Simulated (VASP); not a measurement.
Level of theory: PBE GGA, VASP's PBE PAW potentials (set 64) (plane waves; VASP).

VASP ran on this input.

KPOINTS:
```
Automatic mesh
0
Gamma
4 3 1
0 0 0
```

INCAR:
```
ALGO  =  Normal
DIPOL  =  0.5 0.5 0.5
EDIFF  =  1E-5
EDIFFG  =  -0.03
ENCUT  =  400
GGA  =  PE
IBRION  =  2
IDIPOL  =  3
ISIF  =  2
ISMEAR  =  0
LASPH  =  .TRUE.
LCHARG  =  .FALSE.
LDIPOL  =  .TRUE.
LMAXMIX  =  4
LREAL  =  .FALSE.
LWAVE  =  .TRUE.
NELM  =  100
NELMIN  =  4
NSW  =  50
PREC  =  Normal
SIGMA  =  0.05
SYSTEM  =  BaTe(110) slab
```

File POSCAR:
```
BaTe(110) slab
1
    5.0125986597     0.0000000000     0.0000000000
    0.0000000000     7.0888856780    -0.0000000000
   -0.0000000000    -0.0000000000    25.2156676421
Ba Te
4 4
Direct
  0.0000000000   0.0000000000   0.3509080000
  0.5000000000   0.5000000000   0.4503030000
  0.0000000000   0.0000000000   0.5496970000
  0.5000000000   0.5000000000   0.6490920000
  0.5000000000   0.0000000000   0.4503030000
  0.0000000000   0.5000000000   0.3509080000
  0.5000000000   0.0000000000   0.6490920000
  0.0000000000   0.5000000000   0.5496970000
```

POTCAR, in this order: Ba_sv Te (PBE.64 set). Program: vasp_std.

What VASP printed:

**OUTCAR**
```
 ion  position               nearest neighbor table
   1  0.000  0.000  0.351-   6 3.54   6 3.54   5 3.54   5 3.54
   2  0.500  0.500  0.450-   8 3.54   8 3.54   5 3.54   5 3.54   6 3.54   6 3.54
   3  0.000  0.000  0.550-   5 3.54   5 3.54   8 3.54   8 3.54   7 3.54   7 3.54
   4  0.500  0.500  0.649-   7 3.54   7 3.54   8 3.54   8 3.54
   5  0.500  0.000  0.450-   3 3.54   3 3.54   2 3.54   2 3.54   1 3.54   1 3.54
   6  0.000  0.500  0.351-   1 3.54   1 3.54   2 3.54   2 3.54
   7  0.500  0.000  0.649-   4 3.54   4 3.54   3 3.54   3 3.54
   8  0.000  0.500  0.550-   2 3.54   2 3.54   3 3.54   3 3.54   4 3.54   4 3.54
  LATTYP: Found a simple orthorhombic cell.
 ALAT       =     5.0125986597
 B/A-ratio  =     1.4142136962
 C/A-ratio  =     5.0304581224
 Subroutine PRICEL returns:
 Original cell was already a primitive cell.
 Subroutine GETGRP returns: Found  8 space group operations
The static configuration has the point symmetry C_2v.
 The point group associated with its full space group is D_2h.
The dynamic configuration has the point symmetry C_2v.
 Subroutine INISYM returns: Found  8 space group operations
 Subroutine IBZKPT returns following result:
 Found      6 irreducible k-points:

 Following reciprocal coordinates:
            Coordinates               Weight
  0.000000  0.000000  0.000000      1.000000
  0.250000  0.000000  0.000000      2.000000
  0.500000  0.000000  0.000000      1.000000
  0.000000  0.333333  0.000000      2.000000
  0.250000  0.333333  0.000000      4.000000
  0.500000  0.333333  0.000000      2.000000
   k-points           NKPTS =      6   k-points in BZ     NKDIM =      6   number of bands    NBANDS=     38
   number of dos      NEDOS =    301   number of ions     NIONS =      8
   total plane-waves  NPLWV = 127008
   dimension x,y,z NGX =    28 NGY =   36 NGZ =  126
   dimension x,y,z NGXF=    56 NGYF=   72 NGZF=  252
   ions per type =               4   4
   PREC   = normal    normal or accurate (medium, high low for compatibility)
   ISTART =      0    job   : 0-new  1-cont  2-samecut
   ICHARG =      2    charge: 1-file 2-atom 10-const
   ISPIN  =      1    spin polarized calculation?
   LNONCOLLINEAR =      F non collinear calculations
   LSORBIT =      F    spin-orbit coupling
   INIWAV =      1    electr: 0-lowe 1-rand  2-diag
   ENCUT  =  400.0 eV  29.40 Ry    5.42 a.u.   8.17 11.56 41.12*2*pi/ulx,y,z
   NELM   =    100;   NELMIN=  4; NELMDL= -5     # of ELM steps
   EDIFF  = 0.1E-04   stopping-criterion for ELM
   LREAL  =      F    real-space projection
   NLSPLINE    = F    spline interpolate recip. space projectors
   LMAXMIX     =    4 max onsite mixed and CHGCAR
   VOSKOWN=      0    Vosko Wilk Nusair interpolation
   EDIFFG = -.3E-01   stopping-criterion for IOM
   NSW    =     50    number of steps for IOM
   NBLOCK =      1;   KBLOCK =     50    inner block; outer block
   IBRION =      2    ionic relax: 0-MD 1-quasi-New 2-CG
   NFREE  =      1    steps in history (QN), initial steepest desc. (CG)
   ISIF   =      2    stress and relaxation
   ISYM   =      2    0-nonsym 1-usesym 2-fastsym
   TEIN   =    0.0    initial temperature
   TEBEG  =    0.0;   TEEND  =   0.0 temperature during run
   SMASS  =  -3.00    Nose mass-parameter (am)
   PSTRESS=    0.0 pullay stress
   NELECT =      64.0000    total number of electrons
   EFERMI =   0.00;   METHOD = LEGACY
   ISMEAR =     0;   SIGMA  =   0.05  broadening in eV -4-tet -1-fermi 0-gaus
   IALGO  =     38    algorithm
   LDIAG  =      T    sub-space diagonalisation (order eigenvalues)
   IMIX   =      4    mixing-type and parameters
     AMIX     =   0.40;   BMIX     =  1.00
     AMIX_MAG =   1.60;   BMIX_MAG =  1.00
     AMIN     =   0.10
   GGA     = PE    functional components
   VOSKOWN =     0    Vosko Wilk Nusair interpolation
   LHFCALC =     F    Hartree Fock is set to
   LHFONE  =     F    Hartree Fock one center treatment
...
```

OSZICAR:
```
...
DAV:  23    -0.321628599977E+02   -0.19292E-04   -0.20457E-06   332   0.239E-03    0.260E-03
DAV:  24    -0.321628637572E+02   -0.37594E-05   -0.55025E-07   330   0.150E-03
   1 F= -.32162864E+02 E0= -.32162864E+02  d E =-.321629E+02
       N       E                     dE             d eps       ncg     rms          rms(c)
DAV:   1    -0.322231880358E+02   -0.60328E-01   -0.50465E+00   456   0.811E+00    0.659E-01
DAV:   2    -0.322345342668E+02   -0.11346E-01   -0.14739E-01   484   0.155E+00    0.238E-01
DAV:   3    -0.322346812697E+02   -0.14700E-03   -0.76134E-03   680   0.289E-01    0.150E-01
DAV:   4    -0.322346465299E+02    0.34740E-04   -0.86929E-04   498   0.107E-01    0.631E-02
DAV:   5    -0.322347427650E+02   -0.96235E-04   -0.25762E-04   592   0.462E-02    0.263E-02
DAV:   6    -0.322347649855E+02   -0.22221E-04   -0.11570E-05   358   0.110E-02    0.224E-02
DAV:   7    -0.322348177600E+02   -0.52775E-04   -0.11949E-05   338   0.127E-02    0.440E-03
DAV:   8    -0.322348434624E+02   -0.25702E-04   -0.67864E-06   320   0.845E-03    0.349E-03
DAV:   9    -0.322348695730E+02   -0.26111E-04   -0.54889E-06   338   0.509E-03    0.120E-03
DAV:  10    -0.322348789938E+02   -0.94208E-05   -0.13365E-06   324   0.262E-03
   2 F= -.32234879E+02 E0= -.32234879E+02  d E =-.720152E-01
       N       E                     dE             d eps       ncg     rms          rms(c)
DAV:   1    -0.322382497926E+02   -0.33802E-02   -0.45473E+01   462   0.245E+01    0.217E+00
DAV:   2    -0.323490431479E+02   -0.11079E+00   -0.13818E+00   496   0.479E+00    0.765E-01
DAV:   3    -0.323512219178E+02   -0.21788E-02   -0.70077E-02   682   0.912E-01    0.502E-01
DAV:   4    -0.323516078103E+02   -0.38589E-03   -0.85360E-03   486   0.344E-01    0.211E-01
DAV:   5    -0.323528059500E+02   -0.11981E-02   -0.26927E-03   628   0.154E-01    0.707E-02
DAV:   6    -0.323530692927E+02   -0.26334E-03   -0.14651E-04   484   0.376E-02    0.669E-02
DAV:   7    -0.323534491289E+02   -0.37984E-03   -0.10774E-04   474   0.380E-02    0.200E-02
DAV:   8    -0.323536843483E+02   -0.23522E-03   -0.85138E-05   470   0.306E-02    0.115E-02
DAV:   9    -0.323538307989E+02   -0.14645E-03   -0.40093E-05   404   0.161E-02    0.398E-03
DAV:  10    -0.323538856720E+02   -0.54873E-04   -0.93308E-06   364   0.683E-03    0.395E-03
DAV:  11    -0.323539194830E+02   -0.33811E-04   -0.52274E-06   334   0.546E-03    0.176E-03
DAV:  12    -0.323539555067E+02   -0.36024E-04   -0.11565E-05   346   0.520E-03    0.178E-03
DAV:  13    -0.323539595562E+02   -0.40495E-05   -0.66949E-07   330   0.190E-03
   3 F= -.32353960E+02 E0= -.32353960E+02  d E =-.191096E+00
       N       E                     dE             d eps       ncg     rms          rms(c)
DAV:   1    -0.323512340840E+02    0.27214E-02   -0.34091E+00   456   0.670E+00    0.557E-01
DAV:   2    -0.323589329675E+02   -0.76989E-02   -0.10076E-01   496   0.128E+00    0.200E-01
DAV:   3    -0.323590259216E+02   -0.92954E-04   -0.51365E-03   680   0.236E-01    0.127E-01
DAV:   4    -0.323589986128E+02    0.27309E-04   -0.57714E-04   516   0.889E-02    0.506E-02
DAV:   5    -0.323590592430E+02   -0.60630E-04   -0.15608E-04   556   0.368E-02    0.226E-02
DAV:   6    -0.323590734150E+02   -0.14172E-04   -0.68858E-06   320   0.960E-03    0.182E-02
DAV:   7    -0.323591102599E+02   -0.36845E-04   -0.98644E-06   326   0.115E-02    0.325E-03
DAV:   8    -0.323591268794E+02   -0.16620E-04   -0.40617E-06   320   0.643E-03    0.256E-03
DAV:   9    -0.323591417080E+02   -0.14829E-04   -0.24810E-06   320   0.387E-03    0.868E-04
DAV:  10    -0.323591520149E+02   -0.10307E-04   -0.20495E-06   308   0.281E-03    0.722E-04
DAV:  11    -0.323591571956E+02   -0.51807E-05   -0.90536E-07   318   0.201E-03
   4 F= -.32359157E+02 E0= -.32359157E+02  d E =-.196293E+00
       N       E                     dE             d eps       ncg     rms          rms(c)
DAV:   1    -0.323590997439E+02    0.52271E-04   -0.46798E-02   456   0.786E-01    0.639E-02
DAV:   2    -0.323592028860E+02   -0.10314E-03   -0.13880E-03   508   0.150E-01    0.234E-02
DAV:   3    -0.323592032586E+02   -0.37268E-06   -0.69551E-05   624   0.275E-02    0.147E-02
DAV:   4    -0.323592023252E+02    0.93344E-06   -0.72182E-06   306   0.107E-02
   5 F= -.32359202E+02 E0= -.32359202E+02  d E =-.196339E+00
       N       E                     dE             d eps       ncg     rms          rms(c)
DAV:   1    -0.323634284559E+02   -0.42252E-02   -0.72084E-01   456   0.296E+00    0.266E-01
DAV:   2    -0.323651602226E+02   -0.17318E-02   -0.22372E-02   502   0.575E-01    0.112E-01
DAV:   3    -0.323652009695E+02   -0.40747E-04   -0.10698E-03   698   0.101E-01    0.743E-02
DAV:   4    -0.323651803059E+02    0.20664E-04   -0.12008E-04   448   0.377E-02    0.365E-02
DAV:   5    -0.323651861734E+02   -0.58674E-05   -0.41308E-05   464   0.202E-02
   6 F= -.32365186E+02 E0= -.32365186E+02  d E =-.598385E-02
       N       E                     dE             d eps       ncg     rms          rms(c)
DAV:   1    -0.323608410965E+02    0.43392E-02   -0.40482E+00   456   0.702E+00    0.645E-01
DAV:   2    -0.323707952765E+02   -0.99542E-02   -0.12759E-01   502   0.137E+00    0.273E-01
DAV:   3    -0.323710468954E+02   -0.25162E-03   -0.61614E-03   698   0.244E-01    0.181E-01
DAV:   4    -0.323709326576E+02    0.11424E-03   -0.69431E-04   536   0.911E-02    0.895E-02
DAV:   5    -0.323709690932E+02   -0.36436E-04   -0.24727E-04   624   0.455E-02    0.233E-02
DAV:   6    -0.323709747900E+02   -0.56968E-05   -0.13662E-05   358   0.124E-02
   7 F= -.32370975E+02 E0= -.32370975E+02  d E =-.117725E-01
       N       E                     dE             d eps       ncg     rms          rms(c)
DAV:   1    -0.323725360098E+02   -0.15669E-02   -0.92470E-01   456   0.326E+00    0.285E-01
DAV:   2    -0.323750369101E+02   -0.25009E-02   -0.29619E-02   496   0.643E-01    0.126E-01
DAV:   3    -0.323751188770E+02   -0.81967E-04   -0.12375E-03   712   0.104E-01    0.825E-02
DAV:   4    -0.323750999957E+02    0.18881E-04   -0.11787E-04   516   0.412E-02    0.387E-02
DAV:   5    -0.323751109223E+02   -0.10927E-04   -0.41588E-05   446   0.213E-02    0.109E-02
DAV:   6    -0.323751212783E+02   -0.10356E-04   -0.53696E-06   318   0.836E-03    0.642E-03
DAV:   7    -0.323751385313E+02   -0.17253E-04   -0.56198E-06   302   0.739E-03    0.223E-03
DAV:   8    -0.323751549804E+02   -0.16449E-04   -0.35908E-06   314   0.482E-03    0.182E-03
DAV:   9    -0.323751716943E+02   -0.16714E-04   -0.28744E-06   314   0.371E-03    0.946E-04
DAV:  10    -0.323751801429E+02   -0.84486E-05   -0.16577E-06   318   0.230E-03
   8 F= -.32375180E+02 E0= -.32375180E+02  d E =-.420535E-02
       N       E                     dE             d eps       ncg     rms          rms(c)
DAV:   1    -0.323565390240E+02    0.18633E-01   -0.83205E+00   456   0.979E+00    0.850E-01
DAV:   2    -0.323799629044E+02   -0.23424E-01   -0.26644E-01   508   0.194E+00    0.373E-01
DAV:   3    -0.323810693153E+02   -0.11064E-02   -0.11055E-02   706   0.317E-01    0.244E-01
DAV:   4    -0.323812754336E+02   -0.20612E-03   -0.10835E-03   468   0.124E-01    0.114E-01
DAV:   5    -0.323814837768E+02   -0.20834E-03   -0.38766E-04   544   0.639E-02    0.343E-02
DAV:   6    -0.323815693969E+02   -0.85620E-04   -0.55397E-05   468   0.245E-02    0.200E-02
DAV:   7    -0.323816772295E+02   -0.10783E-03   -0.29362E-05   374   0.167E-02    0.837E-03
DAV:   8    -0.323818115216E+02   -0.13429E-03   -0.46232E-05   418   0.185E-02    0.578E-03
DAV:   9    -0.323819071409E+02   -0.95619E-04   -0.21325E-05   376   0.108E-02    0.369E-03
DAV:  10    -0.323819590148E+02   -0.51874E-04   -0.94411E-06   352   0.637E-03    0.171E-03
DAV:  11    -0.323819993247E+02   -0.40310E-04   -0.10343E-05   360   0.492E-03    0.847E-04
DAV:  12    -0.323820072856E+02   -0.79609E-05   -0.11667E-06   324   0.213E-03
   9 F= -.32382007E+02 E0= -.32382007E+02  d E =-.110325E-01
```

OUTCAR:
```
------------------------ aborting loop because EDIFF is reached ----------------------------------------
  FORCE on cell =-STRESS in cart. coord.  units (eV):
  Direction    XX          YY          ZZ          XY          YZ          ZX
  --------------------------------------------------------------------------------------
  Total        2.2279123     -4.4871599      0.0363613      0.0000000      0.0000000      0.0000000
  in kB        3.9837978     -8.0236273      0.0650188      0.0000000      0.0000000      0.0000000
  external PRESSURE =      -1.3249369 kB  Pullay stress =       0.0000000 kB
  volume of cell :      896.01
      direct lattice vectors                 reciprocal lattice vectors
     5.012598660  0.000000000  0.000000000     0.199497320  0.000000000  0.000000000
     0.000000000  7.088885678  0.000000000     0.000000000  0.141065895  0.000000000
     0.000000000  0.000000000 25.215667642     0.000000000  0.000000000  0.039657883
 POSITION                                       TOTAL-FORCE (eV/Angst)
 -----------------------------------------------------------------------------------
      0.00000      0.00000      9.06095         0.000000      0.000000      0.005047
      2.50630      3.54444     11.20011         0.000000      0.000000      0.012651
      0.00000      0.00000     14.01556         0.000000      0.000000     -0.012651
      2.50630      3.54444     16.15472         0.000000      0.000000     -0.005047
      2.50630      0.00000     11.32620         0.000000      0.000000      0.017232
      0.00000      3.54444      8.86697         0.000000      0.000000     -0.025440
      2.50630      0.00000     16.34870         0.000000      0.000000      0.025440
      0.00000      3.54444     13.88947         0.000000      0.000000     -0.017232
 -----------------------------------------------------------------------------------
    total drift:                               -0.000000      0.000000      0.000000
  FREE ENERGIE OF THE ION-ELECTRON SYSTEM (eV)
  ---------------------------------------------------
  free  energy   TOTEN  =       -32.3820072856 eV

  energy  without entropy=      -32.3820072856  energy(sigma->0) =      -32.38200729

 reached required accuracy - stopping structural energy minimisation
```
(Selected blocks of OUTCAR.)

**CONTCAR**
```
BaTe(110) slab
   1.00000000000000
     5.0125986597000001    0.0000000000000000    0.0000000000000000
     0.0000000000000000    7.0888856779999996    0.0000000000000000
     0.0000000000000000    0.0000000000000000   25.2156676421000014
  Ba              Te
     4     4
Direct
     0.0000000000000000    0.0000000000000000    0.3593381418673047
     0.5000000000000000    0.5000000000000000    0.4441727397490107
     0.0000000000000000    0.0000000000000000    0.5558272602509895
     0.5000000000000000    0.5000000000000000    0.6406618581326952
     0.5000000000000000    0.0000000000000000    0.4491731723089919
     0.0000000000000000    0.5000000000000000    0.3516452267249327
     0.5000000000000000    0.0000000000000000    0.6483547732750671
     0.0000000000000000    0.5000000000000000    0.5508268276910082
```

OUTCAR:
```
 val. band max:       -1.4969435630   @ k =   0.0000   0.0000   0.0000

 cond. band min:       0.1552329517   @ k =   0.5000   0.0000   0.0000


 Fermi energy:        -1.2759930348

 k-point     1 :       0.0000    0.0000    0.0000
  band No.  band energies     occupation
      1     -29.5118      2.00000
      2     -29.5118      2.00000
      3     -28.6783      2.00000
      4     -28.6736      2.00000
      5     -14.8423      2.00000
      6     -14.8412      2.00000
      7     -14.7177      2.00000
      8     -14.7170      2.00000
      9     -14.5949      2.00000
     10     -14.5933      2.00000
     11     -13.9829      2.00000
     12     -13.9806      2.00000
     13     -13.9424      2.00000
     14     -13.9194      2.00000
     15     -13.8462      2.00000
     16     -13.8220      2.00000
     17     -11.1910      2.00000
     18     -11.0832      2.00000
     19     -10.3357      2.00000
     20     -10.3123      2.00000
     21      -3.3286      2.00000
     22      -3.1662      2.00000
     23      -2.8916      2.00000
     24      -2.7469      2.00000
     25      -2.6301      2.00000
     26      -2.4385      2.00000
     27      -2.0092      2.00000
     28      -1.9847      2.00000
     29      -1.9488      2.00000
     30      -1.8104      2.00000
     31      -1.5760      2.00000
     32      -1.4969      2.00000
     33       0.3331      0.00000
     34       0.5017      0.00000
     35       1.0006      0.00000
     36       1.1701      0.00000
     37       1.2453      0.00000
     38       1.2553      0.00000

 k-point     2 :       0.2500    0.0000    0.0000
  band No.  band energies     occupation
      1     -29.5101      2.00000
      2     -29.5101      2.00000
      3     -28.6758      2.00000
      4     -28.6725      2.00000
      5     -14.8366      2.00000
      6     -14.8353      2.00000
      7     -14.7715      2.00000
      8     -14.7711      2.00000
      9     -14.5873      2.00000
     10     -14.5865      2.00000
...
```

Unless said otherwise, spin-orbit coupling is left out, though it shifts the bands of the heavy elements here.

The cell is a thin slab with vacuum, built from BaTe (rock salt): (110) face.
